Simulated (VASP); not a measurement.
A (110) film of GaN (zinc blende) is held to a substrate: the a axis is strained and b keeps its length, while the normal axis and the ions relax (no surfaces; a periodic cell). The unstrained cell:

```cif
data_Ga2N2
_chemical_formula_sum 'Ga2 N2'
_space_group_name_H-M_alt 'P 1'
_space_group_IT_number 1
_cell_length_a 4.49562
_cell_length_b 3.17995
_cell_length_c 3.17995
_cell_angle_alpha 90.000
_cell_angle_beta 90.000
_cell_angle_gamma 90.000
loop_
_space_group_symop_operation_xyz
  'x, y, z'
loop_
_atom_site_label
_atom_site_type_symbol
_atom_site_fract_x
_atom_site_fract_y
_atom_site_fract_z
_atom_site_occupancy
Ga1 Ga 0.00000 0.00000 0.00000 1
Ga2 Ga 0.50000 0.50000 0.50000 1
N1 N 0.25000 0.00000 0.50000 1
N2 N 0.75000 0.50000 0.00000 1
```

Method: PBEsol GGA, VASP's PBE PAW potentials (set 64) (plane waves; VASP 6.6.1). The films relaxed at 620 eV, and energies and bands are at 520 eV on a 5×7×7 Γ-centred mesh. The normal strain counts from the bulk cell relaxed at the lower cut-off; gaps come from mesh and path in this cell's own zone, into which the crystal's zone is folded, and 0.00 means none. mBJ runs use the same cells.

| strain along a (%) | strain along the normal (%) | E over the lowest row (meV/atom) | gap, PBEsol (eV) | gap, mBJ (eV) | gap, mBJ with SOC (eV) |
|---|---|---|---|---|---|
| -2 | [?] | [?] | [?] | [?] | [?] |
| -1 | +0.33 | 0.1 | 1.73 | 2.91 | 2.91 |
| +1 | -0.47 | 0.0 | 1.66 | 2.84 | 2.85 |
| +2 | [?] | [?] | [?] | [?] | [?] |

### Question
Some entries are withheld; supply them.

### Answer

- -2, strain along the normal (%): +0.77
- -2, E over the lowest row (meV/atom): 2.3
- -2, gap, PBEsol (eV): 1.73
- -2, gap, mBJ (eV): 2.91
- -2, gap, mBJ with SOC (eV): 2.91
- +2, strain along the normal (%): -0.84
- +2, E over the lowest row (meV/atom): 2.2
- +2, gap, PBEsol (eV): 1.58
- +2, gap, mBJ (eV): 2.77
- +2, gap, mBJ with SOC (eV): 2.78

Runs of the series that failed, ran out of time, didn't relax or are held back are left out.

The compound is GaN in the zinc blende structure, a metastable form; wurtzite is the usual one.
